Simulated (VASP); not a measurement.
Input:

```
CELL_PARAMETERS angstrom
     -2.94253     5.02634     2.83983
      2.94253    -5.02634     2.83983
      2.94253     5.02634    -2.83983
ATOMIC_POSITIONS crystal
  Si 0.75000 0.75000 0.00000
  Si 0.25000 0.25000 0.00000
  S  0.88475 0.79856 0.68331
  S  0.11525 0.20144 0.31669
  S  0.61525 0.29856 0.91381
  S  0.38475 0.70144 0.08619
```

Calculation: PBE GGA, VASP's PBE PAW potentials (set 64) (plane waves; VASP 6.6.1). Run with 300 eV cut-off, 4×4×4 Γ-centred mesh, Fermi-Dirac smearing of 0.010 eV, potentials Si S.

Task: The ions, cell shape and volume are relaxed. Give the cell that the relaxation ends in.

Result: 
```
CELL_PARAMETERS angstrom
     -2.96056     5.12013     2.79169
      2.96056    -5.12013     2.79169
      2.96056     5.12013    -2.79169
ATOMIC_POSITIONS crystal
  Si 0.75000 0.75000 0.00000
  Si 0.25000 0.25000 0.00000
  S  0.88788 0.80442 0.69230
  S  0.11212 0.19558 0.30770
  S  0.61212 0.30442 0.91654
  S  0.38788 0.69558 0.08346
```
Space group Ibam (72), at a tolerance of 0.03 Å.

Task: How do energy and volume change from the first to the last step?

Result: The energy (σ→0) changes by -12.8 meV/atom and the volume by +0.8 %, in 15 ionic steps.

The structure comes from a computed database's SiS2 entry; how it stands against other phases isn't given here. This run relaxes it. Symmetry was kept, so distortions that lower it aren't found. The run is one of a series of settings (EDIFFG = -0.01, IBRION = 2, ISIF = 3, NSW = 50 against the base run), some of them coarse on purpose. The volume change is small and not settled: the plane-wave basis stays that of the starting cell, so at 300 eV Pulay stress can shift the final volume by as much, and the volume was still growing at the last step. SiS2 consists of chains held together by weak dispersion forces, which PBE lacks, so the cell is soft. A higher cut-off and a restart from the final cell would test it.
